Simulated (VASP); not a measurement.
# Mn monolayer on Al(111): relaxation and electronic structure, part 4 of 4

How does Mn monolayer on Al(111) behave as a surface?

VASP 6.6.1; PBE, spin-polarised from a ferromagnetic start; plane waves and PAW (Al, Mn).

Still holding for the runs below: The magnetic state follows from one typed start and may not be the lowest.

So far. Step 2 (Surface relaxation): The run ended after 19 ionic steps, 0.177 eV below its first step, once the forces on the free atoms met EDIFFG = -0.03. Step 3 (Vacuum level and density of states): The vacuum level lies 3.96 eV above the Fermi level at the upper face; the two faces differ by 0.05 eV, the step that the slab's dipole of -0.004 e·Å makes.

## Step 7: Slab, bad settings

This step: PBE, spin-polarised from a ferromagnetic start; plane waves and PAW (Al, Mn) (VASP 6.6.1).

As a lesson, the run is repeated with a fault in its input.

Contents of INCAR:

```
SYSTEM = MnAl4
PREC = Normal
ENCUT = 300
EDIFF = 1E-06
NELM = 55
ISMEAR = -1
SIGMA = 0.1
LREAL = .FALSE.
ALGO = Fast
GGA = PE
NBANDS = 39
ISPIN = 2
MAGMOM = 0 0 0 0 0 0 0 0 4 4
LASPH = .TRUE.
LMAXMIX = 4
LORBIT = 11
LWAVE = .FALSE.
LCHARG = .FALSE.
KPAR = 4
IDIPOL = 3
LDIPOL = .TRUE.
DIPOL = 0.5 0.5 0.5
LVHAR = .TRUE.
LVACPOTAV = .TRUE.
```

Contents of POSCAR:

```
MnAl4
1.0
    5.7275649276      0.0000000000      0.0000000000
    1.4318912319      2.4801083646      0.0000000000
    0.0000000000      0.0000000000     26.3530743609
Al Mn
8 2
Direct
    0.3326800157      0.6673199843      0.3256641763
    0.8326800157      0.6673199843      0.3256641763
    0.0006038486      0.9993961514      0.4143649601
    0.5006038486      0.9993961514      0.4143649601
    0.1678772803      0.3321227197      0.5015759886
    0.6678772803      0.3321227197      0.5015759886
    0.3329159411      0.6670840589      0.5897891003
    0.8329159411      0.6670840589      0.5897891003
    0.9992562442      0.0007437558      0.6686057747
    0.4992562442      0.0007437558      0.6686057747
```

Contents of KPOINTS:

```
Automatic mesh
0
Gamma
1 1 1
0 0 0
```

Potentials, in the order of the species: Al and Mn (PBE family, release 64).

Started as:

```console
$ mpirun -np 4 vasp_gam
```

The program printed:

```text
[banner, memory and clock lines left out]
running    4 mpi-ranks, on    1 nodes
 distrk:  each k-point on    1 cores,    4 groups
 distr:  one band on    1 cores,    1 groups

 POSCAR found type information on POSCAR AlMn
 POSCAR found :  2 types and      10 ions
 LDA part: xc-table for (Slater+PW92), standard interpolation
 POSCAR, INCAR and KPOINTS ok, starting setup
 FFT: planning ... GRIDC
 FFT: planning ... GRID_SOFT
 FFT: planning ... GRID
 WAVECAR not read
 entering main loop
       N       E                     dE             d eps       ncg     rms          rms(c)
DAV:   1     0.152552430006E+03    0.15255E+03   -0.87650E+03   156   0.470E+02
DAV:   2    -0.570909083332E+02   -0.20964E+03   -0.18213E+03   186   0.150E+02
DAV:   3    -0.727097826238E+02   -0.15619E+02   -0.14523E+02   208   0.517E+01
DAV:   4    -0.733231213497E+02   -0.61334E+00   -0.60720E+00   217   0.117E+01
DAV:   5    -0.733514167678E+02   -0.28295E-01   -0.28290E-01   248   0.238E+00    0.223E+01
RMM:   6    -0.262983645320E+03   -0.18963E+03   -0.19142E+02   252   0.922E+01    0.110E+02
RMM:   7    -0.936812920476E+02    0.16930E+03   -0.24761E+01   189   0.398E+01    0.572E+01
RMM:   8    -0.597108015421E+02    0.33970E+02   -0.11856E+01   183   0.219E+01    0.174E+01
RMM:   9    -0.638992352582E+02   -0.41884E+01   -0.15919E+00   195   0.518E+00    0.119E+01
RMM:  10    -0.661133364304E+02   -0.22141E+01   -0.97399E-01   201   0.382E+00    0.112E+01
RMM:  11    -0.673344394455E+02   -0.12211E+01   -0.14637E+00   213   0.258E+00    0.918E+00
RMM:  12    -0.677191681863E+02   -0.38473E+00   -0.40025E-01   212   0.156E+00    0.793E+00
RMM:  13    -0.680732753981E+02   -0.35411E+00   -0.13671E-01   206   0.144E+00    0.588E+00
RMM:  14    -0.678687300065E+02    0.20455E+00   -0.14651E-01   206   0.104E+00    0.454E+00
RMM:  15    -0.677878315815E+02    0.80898E-01   -0.49102E-02   209   0.683E-01    0.356E+00
RMM:  16    -0.677395260499E+02    0.48306E-01   -0.21018E-02   206   0.381E-01    0.329E+00
RMM:  17    -0.676598803873E+02    0.79646E-01   -0.41262E-02   212   0.428E-01    0.298E+00
RMM:  18    -0.675846453148E+02    0.75235E-01   -0.15634E-02   210   0.403E-01    0.236E+00
RMM:  19    -0.675928908631E+02   -0.82455E-02   -0.68147E-03   211   0.342E-01    0.199E+00
RMM:  20    -0.677105762727E+02   -0.11769E+00   -0.32737E-02   234   0.588E-01    0.157E+00
RMM:  21    -0.678885833911E+02   -0.17801E+00   -0.89552E-02   256   0.922E-01    0.924E-01
RMM:  22    -0.679892180161E+02   -0.10063E+00   -0.47398E-02   248   0.701E-01    0.290E-01
RMM:  23    -0.680444947872E+02   -0.55277E-01   -0.10804E-02   215   0.221E-01    0.263E-01
RMM:  24    -0.680650478895E+02   -0.20553E-01   -0.83077E-04   206   0.123E-01    0.217E-01
RMM:  25    -0.680844826089E+02   -0.19435E-01   -0.53076E-04   202   0.727E-02    0.170E-01
RMM:  26    -0.680975367204E+02   -0.13054E-01   -0.25361E-04   203   0.645E-02    0.114E-01
RMM:  27    -0.681032893762E+02   -0.57527E-02   -0.15822E-04   204   0.344E-02    0.886E-02
RMM:  28    -0.681057076902E+02   -0.24183E-02   -0.84805E-05   198   0.248E-02    0.850E-02
RMM:  29    -0.681071986847E+02   -0.14910E-02   -0.39287E-05   202   0.228E-02    0.642E-02
RMM:  30    -0.681084837685E+02   -0.12851E-02   -0.53378E-05   205   0.272E-02    0.356E-02
[...]
RMM:  35    -0.681098451625E+02   -0.15657E-03   -0.86234E-06   169   0.642E-03    0.183E-02
RMM:  36    -0.681099572060E+02   -0.11204E-03   -0.70549E-06   168   0.555E-03    0.187E-02
RMM:  37    -0.681100493379E+02   -0.92132E-04   -0.37308E-06   154   0.568E-03    0.123E-02
RMM:  38    -0.681101622237E+02   -0.11289E-03   -0.26249E-06   149   0.434E-03    0.797E-03
RMM:  39    -0.681102402788E+02   -0.78055E-04   -0.11834E-06   145   0.267E-03    0.666E-03
RMM:  40    -0.681102748054E+02   -0.34527E-04   -0.46878E-07   140   0.201E-03    0.668E-03
RMM:  41    -0.681103007652E+02   -0.25960E-04   -0.28692E-07   134   0.174E-03    0.530E-03
RMM:  42    -0.681103163180E+02   -0.15553E-04   -0.14988E-07   120   0.131E-03    0.377E-03
RMM:  43    -0.681103243923E+02   -0.80743E-05   -0.85713E-08   111   0.104E-03    0.300E-03
RMM:  44    -0.681103295944E+02   -0.52021E-05   -0.85259E-08   120   0.126E-03    0.211E-03
RMM:  45    -0.681103310731E+02   -0.14788E-05   -0.20138E-08    95   0.797E-04    0.182E-03
RMM:  46    -0.681103317915E+02   -0.71835E-06   -0.45087E-08   107   0.113E-03
 [... a notice as in an earlier step ...]

   1 F= -.68110332E+02 E0= -.68031155E+02  d E =-.158354E+00  mag=     9.3731
```

Run time: 15 s. Hardware: 4 MPI ranks of AMD EPYC 9R45, shared host; peak memory 0.74 GiB; 60 s of CPU time.

Parts of OUTCAR (step 7):

```text
   k-points           NKPTS =      1   k-points in BZ     NKDIM =      1   number of bands    NBANDS=     39

   NELECT =      38.0000    total number of electrons

 dipolmoment           0.000000      0.000000      0.036028 electrons x Angstroem

 E-fermi :   0.2317

 spin component 1
 k-point     1 :       0.0000    0.0000    0.0000
  band No.  band energies     occupation
    ...
     20      -1.3825      1.00000
     21      -1.0112      1.00000
     22      -0.8047      0.99997
     23      -0.2851      0.99433
     24       0.1603      0.67129
     25       0.6159      0.02100
     26       1.6282      0.00000
     27       2.6052      0.00000
     28       2.8637      0.00000
     29       4.0922      0.00000
    ...

 spin component 2
 k-point     1 :       0.0000    0.0000    0.0000
  band No.  band energies     occupation
    ...
     10      -2.4706      1.00000
     11      -2.1270      1.00000
     12      -1.8463      1.00000
     13      -0.7165      0.99992
     14      -0.5525      0.99961
     15       0.3446      0.24432
     16       0.4911      0.06953
     17       1.3487      0.00001
     18       1.4628      0.00000
     19       1.4815      0.00000
    ...

  Total       14.6329376    -66.8975681     14.7086093    -70.6074891      0.9873604     -1.7101618
  in kB       62.6282297   -286.3181949     62.9521011   -302.1964683      4.2258524     -7.3194057
  external PRESSURE =     -53.5792880 kB  Pullay stress =       0.0000000 kB

 POSITION                                       TOTAL-FORCE (eV/Angst)
 -----------------------------------------------------------------------------------
      2.86098      1.65503      8.58225         0.157435     -0.090895     -0.654457
      5.72476      1.65503      8.58225         0.157435     -0.090895     -0.654457
      1.43449      2.47861     10.91979        -0.018925      0.010926     -0.102111
      4.29827      2.47861     10.91979        -0.018925      0.010926     -0.102111
      1.43709      0.82370     13.21807         0.018566     -0.010719      0.094352
      4.30087      0.82370     13.21807         0.018566     -0.010719      0.094352
      2.86199      1.65444     15.54276        -0.248270      0.143338     -0.593219
      5.72577      1.65444     15.54276        -0.248270      0.143338     -0.593219
      5.72437      0.00184     17.61982         0.091194     -0.052651      1.255436
      2.86059      0.00184     17.61982         0.091194     -0.052651      1.255436
 -----------------------------------------------------------------------------------
    total drift:                               -0.001484      0.000988      0.000629

  FREE ENERGIE OF THE ION-ELECTRON SYSTEM (eV)
  ---------------------------------------------------
  free  energy   TOTEN  =       -68.1103317915 eV

  energy  without entropy=      -67.9519778707  energy(sigma->0) =      -68.03115483

 vacuum level on the upper side and lower side of the slab         5.637         5.178

 magnetization (x)
# of ion       s       p       d       tot
------------------------------------------
    1        0.004   0.010   0.000   0.014
    2        0.004   0.010   0.000   0.014
    3        0.001   0.002   0.000   0.003
    4        0.001   0.002   0.000   0.003
    5        0.002  -0.003   0.000  -0.001
    6        0.002  -0.003   0.000  -0.001
    7       -0.002   0.010   0.000   0.007
    8       -0.002   0.010   0.000   0.007
    9        0.012   0.097   3.905   4.014
   10        0.012   0.097   3.905   4.014
--------------------------------------------------
tot          0.031   0.232   7.811   8.074

[... 6 parts as in an earlier step ...]

[... 5 further parts left out ...]
```

The fault in the input: one k point for a small cell. The run ended without an error; the comparison shows what it cost.

Against the run that it repeats, NBANDS also differs.

Side by side:

| quantity | this run | the run it repeats | difference |
| --- | --- | --- | --- |
| energy at zero smearing (eV) | -68.031 | -45.138 | -22.9 |
| free energy (TOTEN) (eV) | -68.110 | -45.245 | -22.9 |
| Fermi energy (eV) | 0.2317 | 0.9977 | -0.766 |
| moment of the cell, from the last line of the log (μB) | 9.3731 | 7.5896 | 1.78 |
| electronic cycles | 46 | 40 | 6 |

One result that differs is the energy at zero smearing, -68.0 eV against -45.1 eV.

The energy is off by more than 1 eV an atom and means nothing for this system.

## Step 8: Outcome

| Property | Result |
| --- | --- |
| work function of the slab | 3.96 eV |

What this shows: The work function is 3.96 eV at the upper face and 4.01 eV at the lower. The atom that ends on top (Mn) moved inwards by 0.23 Å, counted from the mean of all atoms. The largest moment is 3.52 μB. The cell in the plane was kept as given and was not relaxed here.

[Lines on the potential files, build, host, timing and source positions are cut from VASP's logs without a mark.]

[Logs are printed without paths, hosts, clocks, repeated set-up lines and the standing remarks that a program may print on its own settings, such as how far it seeks lower states.]

[Hosts, paths, dates, database ids (printed as entryN), source tags and the programs' standing remarks are cut or masked in the printed files.]

[In band tables of VASP the shares of atoms and orbitals are scaled to a sum of 1 inside the atoms' spheres.]

[Runs that stopped without an error message from VASP are left out.]
